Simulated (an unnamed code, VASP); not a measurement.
# CsLiI2 (CuAu-ordered zincblende type (invented)): VASP beside the unnamed code

One calculation is typed for both programs; each brings its own data sets. How far apart do they land? The cell is generated by rule, not measured, and may not be a known phase. Of the first pair: The two relaxations start from unlike cells of this crystal (the structure described is the unnamed code's start), so only their ends are compared.

Main program and level: unnamed code; plane waves, with VASP 6.6.1 beside it; PBEsol.

**1. The starting structure**

The structure is tetragonal, space group P-4m2 (No. 115). The conventional cell has a = 5.358 Å, b = 5.358 Å, c = 7.578 Å, α = 90.00°, β = 90.00°, γ = 90.00°. Nearest to Li lie 4 I at 3.28 Å. Nearest to Cs lie 4 I at 3.28 Å. I has 2 Li at 3.28 Å and 2 Cs at 3.28 Å nearest. Farther neighbours and most contacts between anions are not listed.

**2. The unnamed code: relaxation of cell and atoms, PBEsol, pair 1**

The unnamed code runs on its default PAW (the set named soft_2) files.

The relaxed volume is the usual yardstick between codes: in a stiff, nearly cubic crystal its relative difference is about their pressure difference at one cell divided by the bulk modulus.

File input.yaml:

```yaml
crystal:
  lattice:
    - [5.35818, 0.0, 0.0]
    - [0.0, 5.35818, 0.0]
    - [0.0, 0.0, 7.57761]
  atoms:
    - { symbol: Li, position: [0.0, 0.0, 0.0] }
    - { symbol: Cs, position: [0.5, 0.5, 0.5] }
    - { symbol: I, position: [0.0, 0.5, 0.25] }
    - { symbol: I, position: [0.5, 0.0, 0.75] }
kpoints:
  mp_grid: { grid: [4, 4, 4] }
hamiltonian:
  xc: pbesol
scf:
  occupations: { method: gaussian, width: 0.1 }
output:
  forces: true
  stress: true
  eigenvalues: true
relax:
  adjacent_minimum: "off"
  f_tol: 0.05
  max_steps: 80
  cell: { stress_tol: 0.5 }
```

Run with:

```bash
dft run input.yaml --threads 2 --pin off --max-ram 5120MiB --backend cpu --events-out ev --progress --plain --runs-dir out
```

Numbers of over 12 decimals in the logs are rounded to 6 here.

The program printed:

```text
The last accepted step is kept in <dir> (removed where the run ends without a failure and the disk answers)
Engine: dft, x86_64-unknown-linux-gnu
Pseudopotentials: kind: paw
Pseudopotential: Li, paw, valence charge 3, recommended cutoff 420 eV (normal), Li.paw
Pseudopotential: Cs, paw, valence charge 9, recommended cutoff 420 eV (normal), Cs.paw
Pseudopotential: I, paw, valence charge 17, recommended cutoff 420 eV (normal), I.paw
Functional definition: PBEsol
  exchange = pbesol_x
  correlation = pbesol_c
Crystal: 4 atoms, lattice volume = 217.554 Å³
Basis set: ecut = 420 eV, 4209 PW (Γ), exchange–correlation on 72×72×108 points (8 copies of the dense FFT grid, shifted against one another)
Bands: 28, of which v1, the nominal top of the filled ones, is band 23 counted from 1 (22 counted from 0)
Symmetry: 8 space group operations
Space group: P-4m2 (ITA 115), of the structure as read, at distance tolerance 6.0e-5 Å
k-points: 18 of 64 (time reversal used)
Non-local potential: Li, projectors of the file, l = 0: 3, l = 1: 2, l = 2: 1
Non-local potential: Cs, projectors of the file, l = 0: 3, l = 1: 2, l = 2: 2, l = 3: 2
Non-local potential: I, projectors of the file, l = 0: 2, l = 1: 2, l = 2: 2, l = 3: 2
PAW form: soft (Blöchl's): semilocal exchange-correlation on the pseudo side does not see the compensation charge
PAW frozen core: Cs, regenerated for the run's functional, and the local potential with it (the file was generated under x = pbe(κ = 0.804, μ = 0.219515), c = pbe(β = 0.066725))
PAW frozen core: I, regenerated for the run's functional, and the local potential with it (the file was generated under x = pbe(κ = 0.804, μ = 0.219515), c = pbe(β = 0.066725))
PAW one-centre angular grid: Li, 110 points (default); XC on 64 Gauss nodes
PAW one-centre angular grid: Cs, 194 points (default); XC on 64 Gauss nodes
PAW one-centre angular grid: I, 590 points (default); XC on 64 Gauss nodes
Initial density: superposition of atomic densities (neutral atoms: chi_scale 0, normalization atom), corrected by the library's trained network
Initial wavefunctions: pseudopotential atomic-orbital guess
Functional: x = pbesol(κ = 0.804, μ = 0.123457), c = pbesol(β = 0.046)
SCF iter   1: F=—  HF=-20657.448533 eV  |F-HF|=—  |Δ(HF+E_count)|=         —  Δρ=1.41e-3  dr2=2.40e-3  ethr=1.77e-3  ⟨swp⟩=9.7  Hψ=2631  notcnv=0
preconditioner: auto → Resta (q_TF=auto, 2.106 Å⁻¹)  ε∞=2.5  [insulator: Δε(μ)=3.306 eV  Ē_g=9.553 eV  σ=0.100 eV  W_gap=1.00  n_scr=36 (ndim 8)  ℏωp=11.8 eV  f_vac=0.292  D(μ)=0.00/eV (n_scr^D=0)  ε∞_Penn≈2.5]
SCF iter   2: F=—  HF=-20657.448356 eV  |F-HF|=—  |Δ(HF+E_count)|=   1.77e-4  Δρ=6.41e-4  dr2=4.84e-4  ethr=5.22e-6  ⟨swp⟩=2.1  Hψ=1064  notcnv=0  defer=2
SCF iter   3: F=—  HF=-20657.448732 eV  |F-HF|=—  |Δ(HF+E_count)|=   3.76e-4  Δρ=1.15e-4  dr2=4.04e-5  ethr=1.05e-6  ⟨swp⟩=2.0  Hψ=900  notcnv=0  defer=2
SCF iter   4: F=—  HF=-20657.448830 eV  |F-HF|=—  |Δ(HF+E_count)|=   9.76e-5  Δρ=4.51e-5  dr2=8.65e-6  ethr=8.79e-8  ⟨swp⟩=3.0  Hψ=889  notcnv=0  defer=2
SCF iter   5: F=—  HF=-20657.448855 eV  |F-HF|=—  |Δ(HF+E_count)|=   2.54e-5  Δρ=1.26e-5  dr2=7.18e-7  ethr=1.88e-8  ⟨swp⟩=2.0  Hψ=678  notcnv=0  defer=2
SCF iter   6: F=-20657.448857 eV  HF=-20657.448857 eV  |F-HF|=1.47e-7  |Δ(HF+E_count)|=   1.93e-6  Δρ=4.32e-6  dr2=7.21e-8  ethr=2.17e-10  ⟨swp⟩=11.9  Hψ=2588  notcnv=0
SCF 1 converged in 6 iterations: F = -20657.448857 eV  dr2 = 7.21e-8
  greatest PAW one-centre occupation: 0.999 electrons in one spin orbital (limit 2), on the Li atom at site 0 (counted from 0), in its partial waves of l = 0
relax step   1: F+E_penalty+E_count = -20657.44885749 eV  Δ(F+E_penalty+E_count) = +0.000e0 eV  max|allowed force component| = 1.443e0 eV/Å  Δτ_max = 0.0000 Å  P = +1.462 GPa  Ω = 217.554 Å³  (6 SCF iters, dr2 threshold 1.00e-7 eV, accepted)
[...]
relax step   4: F+E_penalty+E_count = -20658.39136679 eV  Δ(F+E_penalty+E_count) = -1.672e-1 eV  max|allowed force component| = 1.831e-1 eV/Å  Δτ_max = 0.1973 Å  P = -0.390 GPa  Ω = 212.115 Å³  energy of the carried Pulay correction = +2.725e-4 eV  (6 SCF iters, dr2 threshold 4.00e-7 eV, accepted)
[...]
relax step   5: F+E_penalty+E_count = -20658.42621597 eV  Δ(F+E_penalty+E_count) = -3.485e-2 eV  max|allowed force component| = 9.018e-2 eV/Å  Δτ_max = 0.1414 Å  P = -0.117 GPa  Ω = 201.619 Å³  energy of the carried Pulay correction = +8.184e-4 eV  (6 SCF iters, dr2 threshold 4.00e-7 eV, accepted)
[...]
relax step   6: F+E_penalty+E_count = -20658.43014712 eV  Δ(F+E_penalty+E_count) = -3.931e-3 eV  max|allowed force component| = 1.967e-2 eV/Å  Δτ_max = 0.0281 Å  P = -0.007 GPa  Ω = 199.990 Å³  energy of the carried Pulay correction = +9.056e-4 eV  (5 SCF iters, dr2 threshold 4.00e-7 eV, accepted)
[...]
relax step   7: F+E_penalty+E_count = -20658.42918875 eV  Δ(F+E_penalty+E_count) = +9.584e-4 eV  max|allowed force component| = 1.958e-2 eV/Å  Δτ_max = 0.0000 Å  P = -0.007 GPa  Ω = 199.990 Å³  stress off target by 1.95e-2 GPa  SCF on the basis re-selected at this cell (its energy is not comparable with the rows above)  (4 SCF iters)
basis re-selected at this cell: Δ(F+E_penalty+E_count) = +9.584e-4 eV, ΔP = -0.000 GPa vs the last step (what re-selecting the basis moved, of the pressure what is left beyond the Pulay correction that the steps carried, after the strain that the cell walked since its last selection, with what the two solves' SCF thresholds leave and, on support functions, any second-order correction that the steps lacked; it is no m [...]
SCF converged after 4 iterations
Free energy (F): -20658.429189 eV
Harris-Foulkes:  -20658.429189 eV  (|F-HF|=4.26e-9)
Internal energy: -20658.429189 eV  (E = F + TS)
E sigma→0 (E₀):  -20658.429189 eV
Fermi energy:    3.242844 eV
--- Per-component energies (eV) ---
  E_band       = -1012.698370
  E_kinetic    = 542.819295
  E_local      = -5601.904476  (includes V_loc(G=0)·N_el)
  E_nonlocal   = -178.201888
  E_hartree    = 2745.950014
  E_xc         = -437.535133
  E_vxc        = -396.598101  (∫ρ·V_xc dr)
  E_paw        = -14478.084433  (= ΣΔE_a)
  E_vpaw       = -870.711802  (= ΣTr[D̂ρ^β])
  E_aug_tail   = 0.000005  (compensation charges beyond the density's cutoff)
  E_ewald      = -3252.441017
  E_core_change = 0.968444  (= ΣΔE_core)
  E_smearing   = -0.000000  (= −TS)
  E_closure    = -0.000000  (closes the sum)
  Σ components = -20658.429189   (vs F -20658.429189, Δ=0.00e0)
--- Forces (eV/Å), atoms counted from 1 ---
  atom   1  Li     0.00000000    -0.00000000     0.00000000
  atom   2  Cs     0.00000000    -0.00000000     0.00000000
  atom   3  I      0.00000000     0.00000000     0.01957827
  atom   4  I      0.00000000    -0.00000000    -0.01957827
  max |Σ_I F_I| component: 7.29e-17 eV/Å
--- Stress (GPa, compression-positive) ---
       -0.019542       0.000000       0.000000
        0.000000      -0.019542      -0.000000
        0.000000      -0.000000       0.018138
  P = ⅓ Tr σ = -0.0070 GPa (-0.070 kbar)
--- Band table (eV; the first three rows and the last of 18) ---
  k-point 0: bands = [... 19 lower, 0.4318, 1.1216, 1.3552, 1.3552, 4.8468, 5.7328, 6.7964, 7.8398, ... 1 higher]
  k-point 1: bands = [... 19 lower, 0.4233, 0.9772, 1.4021, 1.4021, 5.1975, 5.9675, 6.8396, 7.5396, ... 1 higher]
  k-point 2: bands = [... 19 lower, 0.5187, 0.7970, 1.4462, 1.4462, 5.7674, 6.2397, 6.5607, 7.2847, ... 1 higher]
  k-point 17: bands = [... 19 lower, 0.6708, 0.8230, 0.8230, 1.2385, 6.3283, 6.5194, 6.5194, 8.9904, ... 1 higher]
--- Relaxed structure (6 steps of the walk, 6 accepted, 1 SCFs on fresh bases) ---
  F+E_penalty+E_count = -20658.42918875 eV   max|allowed force component| = 1.958e-2 eV/Å   (the final SCF, on the basis selected at the relaxed cell)
  cell:  # Å, volume = 199.9898 Å³
    - [5.148346, 0, -1.6836625873304188e-17]
    - [0, 5.148346, 0]
    - [-2.381058206029072e-17, 0, 7.545227]
  atoms:
    - { symbol: Li, position: [0, 0, 9.15710085885553e-19] }
    - { symbol: Cs, position: [0.5, 0.5, 0.500000] }
    - { symbol: I, position: [3.6280058580703296e-18, 0.5, 0.157572] }
    - { symbol: I, position: [0.5, 0, 0.842428] }
```

Run time: 12 s. Hardware: 2 threads of AMD EPYC 9R45 (Zen 5), shared host; peak memory 0.5 GiB.

The column dr2 measures how far the density is from self-consistency, as an energy; F and HF (Harris–Foulkes) agree once it is small.

**3. VASP: relaxation of cell and atoms, PBEsol, pair 1**

Its own start cell and the same functional, mesh and smearing now go to VASP, with its own data sets.

Lines of VASP's logs that name or quote its potential files are left out.

File INCAR:

```
SYSTEM = CsLiI2
PREC = Accurate
ENCUT = 750
EDIFF = 1E-07
NELM = 120
ISMEAR = 0
SIGMA = 0.1
LREAL = .FALSE.
ALGO = Normal
GGA = PS
NBANDS = 19
LORBIT = 11
LWAVE = .FALSE.
LCHARG = .FALSE.
ISIF = 3
IBRION = 2
NSW = 80
EDIFFG = -0.005
LASPH = .TRUE.
GGA_COMPAT = .FALSE.
NELMIN = 4
EFERMI = MIDGAP
KPAR = 2
```

File POSCAR:

```
CsLiI2
1.0
    5.0884639772      0.0000000000      0.0000000000
    0.0000000000      5.0884639772      0.0000000000
    0.0000000000      0.0000000000      7.7232050134
Li Cs I
1 1 2
Direct
    0.0000000000      0.0000000000      0.0000000000
    0.5000000000      0.5000000000      0.5000000000
    0.0000000000      0.5000000000      0.1619567421
    0.5000000000      0.0000000000      0.8380432579
```

File KPOINTS:

```
Automatic mesh
0
Gamma
4 4 4
0 0 0
```

PAW data sets: Li_sv, Cs_sv and I (PBE family, release 64).

Run with:

```bash
mpirun -np 2 vasp_std
```

The program printed:

```text
[banner, memory and clock lines left out]
running    2 mpi-ranks, on    1 nodes
 distrk:  each k-point on    1 cores,    2 groups
 distr:  one band on    1 cores,    1 groups

 POSCAR found type information on POSCAR LiCsI
 POSCAR found :  3 types and       4 ions
|                                                                             |
|               ----> ADVICE to this user running VASP <----                  |
|                                                                             |
|     You enforced a specific xc type in the INCAR file but a different       |
|     [... a line on the potential file left out ...]
|     I HOPE YOU KNOW WHAT YOU ARE DOING!                                     |
|                                                                             |

 LDA part: xc-table for (Slater+PW92), standard interpolation
 POSCAR, INCAR and KPOINTS ok, starting setup
 FFT: planning ... GRIDC
 FFT: planning ... GRID_SOFT
 FFT: planning ... GRID
 WAVECAR not read
 entering main loop
       N       E                     dE             d eps       ncg     rms          rms(c)
DAV:   1     0.189106209078E+03    0.18911E+03   -0.10824E+04   684   0.144E+03
DAV:   2     0.939631547665E+01   -0.17971E+03   -0.17474E+03   911   0.207E+02
DAV:   3    -0.105298907255E+02   -0.19926E+02   -0.19892E+02   790   0.753E+01
DAV:   4    -0.117459218905E+02   -0.12160E+01   -0.12141E+01  1272   0.172E+01
DAV:   5    -0.117617458700E+02   -0.15824E-01   -0.15821E-01   917   0.204E+00    0.238E+00
DAV:   6    -0.115101011088E+02    0.25164E+00   -0.34247E-01   865   0.209E+00    0.167E+00
DAV:   7    -0.114408400495E+02    0.69261E-01   -0.34321E-01  1018   0.212E+00    0.906E-01
DAV:   8    -0.114583840688E+02   -0.17544E-01   -0.38573E-02   799   0.957E-01    0.291E-01
DAV:   9    -0.114597600790E+02   -0.13760E-02   -0.17176E-03  1029   0.192E-01    0.195E-01
DAV:  10    -0.114647294994E+02   -0.49694E-02   -0.55373E-03   756   0.344E-01    0.308E-02
DAV:  11    -0.114649596038E+02   -0.23010E-03   -0.27265E-04   941   0.757E-02    0.275E-02
DAV:  12    -0.114650331788E+02   -0.73575E-04   -0.57220E-05   762   0.406E-02    0.876E-03
DAV:  13    -0.114650564375E+02   -0.23259E-04   -0.27849E-05   803   0.269E-02    0.499E-03
DAV:  14    -0.114650585207E+02   -0.20832E-05   -0.27912E-06   827   0.846E-03    0.372E-03
DAV:  15    -0.114650587794E+02   -0.25866E-06   -0.21462E-07   845   0.245E-03    0.184E-03
DAV:  16    -0.114650588429E+02   -0.63481E-07   -0.74178E-08   654   0.148E-03
   1 F= -.11465059E+02 E0= -.11465059E+02  d E =-.114651E+02
 curvature:   0.00 expect dE= 0.000E+00 dE for cont linesearch  0.000E+00
 trial: gam= 0.00000 g(F)=  0.595E-06 g(S)=  0.132E-04 ort = 0.000E+00 (trialstep = 0.100E+01)
 search vector abs. value=  0.138E-04
 bond charge predicted
       N       E                     dE             d eps       ncg     rms          rms(c)
DAV:   1    -0.114650922128E+02   -0.33433E-04   -0.94029E-04   720   0.160E-01    0.220E-02
DAV:   2    -0.114650772034E+02    0.15009E-04   -0.25023E-05   901   0.287E-02    0.120E-02
DAV:   3    -0.114650717124E+02    0.54910E-05   -0.19757E-05   841   0.189E-02    0.610E-03
DAV:   4    -0.114650718551E+02   -0.14268E-06   -0.49446E-07   834   0.376E-03    0.463E-03
DAV:   5    -0.114650720611E+02   -0.20606E-06   -0.14535E-07   668   0.214E-03    0.914E-04
DAV:   6    -0.114650721238E+02   -0.62641E-07   -0.28851E-08   554   0.927E-04
   2 F= -.11465072E+02 E0= -.11465072E+02  d E =-.132809E-04
 ZBRENT: can't locate minimum, use default step
 trial-energy change:   -0.000013  1 .order   -0.000013   -0.000014   -0.000013
 step:   4.0000(harm= 11.0620)  dis= 0.00048  next Energy=   -11.465135 (dE=-0.765E-04)
 reached required accuracy - stopping structural energy minimisation
```

Parts of OUTCAR (step 3):

```text
ion  position               nearest neighbor table
   1  0.000  0.000  0.000-   3 2.84   4 2.84   3 2.84   4 2.84
   2  0.500  0.500  0.500-
   3  0.000  0.500  0.162-   1 2.84   1 2.84
   4  0.500  0.000  0.838-   1 2.84   1 2.84

  LATTYP: Found a simple tetragonal cell.
 ALAT       =     5.0884639772
 C/A-ratio  =     1.5177871059

 Subroutine GETGRP returns: Found  8 space group operations
 (whereof  8 operations were pure point group operations)

The static configuration has the point symmetry D_2d.

 Found     18 irreducible k-points:

   k-points           NKPTS =     18   k-points in BZ     NKDIM =     18   number of bands    NBANDS=     19

   dimension x,y,z NGX =    48 NGY =   48 NGZ =   70
   dimension x,y,z NGXF=    96 NGYF=   96 NGZF=  140

   ENCUT  =  750.0 eV  55.12 Ry    7.42 a.u.  11.36 11.36 17.25*2*pi/ulx,y,z

   NELECT =      26.0000    total number of electrons

 k-points in reciprocal lattice and weights: Automatic mesh
   0.00000000  0.00000000  0.00000000       0.016
   0.25000000  0.00000000  0.00000000       0.062
   0.50000000  0.00000000  0.00000000       0.031
   0.25000000  0.25000000  0.00000000       0.062
   0.50000000  0.25000000  0.00000000       0.062
   0.50000000  0.50000000  0.00000000       0.016
   0.00000000  0.00000000  0.25000000       0.031
   0.25000000  0.00000000  0.25000000       0.125
   0.50000000  0.00000000  0.25000000       0.062
[...]
0.50000000  0.25000000  0.50000000       0.062
   0.50000000  0.50000000  0.50000000       0.016

 average (electrostatic) potential at core
       1 -64.1580       2 -50.3744       3 -94.2727       4 -94.2727

 E-fermi :   1.1648

 k-point     1 :       0.0000    0.0000    0.0000
  band No.  band energies     occupation
    ...
      9      -1.5429      2.00000
     10      -1.5429      2.00000
     11      -0.8963      2.00000
     12      -0.6905      2.00000
     13      -0.6905      2.00000
     14       2.7918      0.00000
     15       3.6547      0.00000
     16       4.7363      0.00000
     17       5.7951      0.00000
     18       6.1657      0.00000
    ...

 k-point     2 :       0.2500    0.0000    0.0000
  band No.  band energies     occupation
    ...
      9      -1.6374      2.00000
     10      -1.4583      2.00000
     11      -0.8931      2.00000
     12      -0.8008      2.00000
     13      -0.7268      2.00000
     14       3.4230      0.00000
     15       4.1689      0.00000
     16       5.1529      0.00000
     17       5.5731      0.00000
     18       5.9986      0.00000
    ...

 k-point     3 :       0.5000    0.0000    0.0000
  band No.  band energies     occupation
    ...
      9      -1.6746      2.00000
     10      -1.3552      2.00000
     11      -0.8793      2.00000
     12      -0.8689      2.00000
     13      -0.7821      2.00000
     14       4.2358      0.00000
     15       4.6328      0.00000
     16       4.8301      0.00000
     17       5.7567      0.00000
     18       5.9007      0.00000
    ...

  Total       -0.0172184     -0.0172184      0.0178090      0.0000000      0.0000000      0.0000000
  in kB       -0.1379971     -0.1379971      0.1427300      0.0000000      0.0000000      0.0000000
  external PRESSURE =      -0.0444214 kB  Pullay stress =       0.0000000 kB

  energy-cutoff  :      750.00
  volume of cell :      199.91
      direct lattice vectors                 reciprocal lattice vectors
     5.087189324  0.000000000  0.000000000     0.196572201  0.000000000  0.000000000
     0.000000000  5.087189324  0.000000000     0.000000000  0.196572201  0.000000000
    -0.000000000  0.000000000  7.724633058     0.000000000  0.000000000  0.129455987

 POSITION                                       TOTAL-FORCE (eV/Angst)
 -----------------------------------------------------------------------------------
      0.00000      5.08719      0.00000         0.000000     -0.000000      0.000000
      2.54359      2.54359      3.86232         0.000000     -0.000000      0.000000
     -0.00000      2.54359      1.25118        -0.000000     -0.000000      0.002777
      2.54359      5.08719      6.47346         0.000000      0.000000     -0.002777
 -----------------------------------------------------------------------------------
    total drift:                               -0.000000     -0.000000     -0.000000

  FREE ENERGIE OF THE ION-ELECTRON SYSTEM (eV)
  ---------------------------------------------------
  free  energy   TOTEN  =       -11.4650721238 eV

  energy  without entropy=      -11.4650721238  energy(sigma->0) =      -11.46507212

 reached required accuracy - stopping structural energy minimisation

 total charge
# of ion       s       p       d       tot
------------------------------------------
    1        2.009   0.038   0.000   2.047
    2        1.845   4.691   0.036   6.572
    3        1.492   2.839   0.003   4.334
    4        1.492   2.839   0.003   4.334
--------------------------------------------------
tot          6.838  10.408   0.042  17.287

[... 3 further parts left out ...]
```

CONTCAR:

```
CsLiI2
   1.00000000000000
     5.0871893236263723    0.0000000000000000    0.0000000000000000
     0.0000000000000000    5.0871893236263723    0.0000000000000000
    -0.0000000000000000    0.0000000000000000    7.7246330581294975
  Li              Cs              I
     1     1     2
Direct
     0.0000000000000000    1.0000000000000000    0.0000000000000000
     0.5000000000000000    0.5000000000000000    0.5000000000000000
     0.0000000000000000    0.5000000000000000    0.1619722501557409
     0.5000000000000000    1.0000000000000000    0.8380277498442591
```

**4. Comparison**

Known differences besides the potentials themselves: the data sets hold 46 valence electrons in the unnamed code (on its default PAW (the set named soft_2) files) and 26 in VASP; the cutoff is 420 eV in the unnamed code and 750 eV in VASP; the unnamed code makes its cores anew for this functional, VASP keeps those of its PBE data sets; the unnamed code adds a Pulay correction to the stress that steers its cell, VASP none. Total energies have different zeros and are not compared.

Both answers:

```csv
quantity,unnamed code,VASP,difference
volume (Å³),199.99,199.91,+0.04 %
"edge a after relaxation, in the typed setting (Å)",5.148,5.087,+1.20 %
"edge c after relaxation, in the typed setting (Å)",7.545,7.725,-2.32 %
```

[end of part 1 of 2]

[Lines on the potential files, build, host, timing and source positions are cut from VASP's logs without a mark.]

[Logs are printed without paths, hosts, clocks, repeated set-up lines and the standing remarks that a program may print on its own settings, such as how far it seeks lower states.]

[Hosts, paths, dates, database ids (printed as entryN), source tags and the programs' standing remarks are cut or masked in the printed files.]

[VASP runs that did not converge can be left out without a line of their own.]
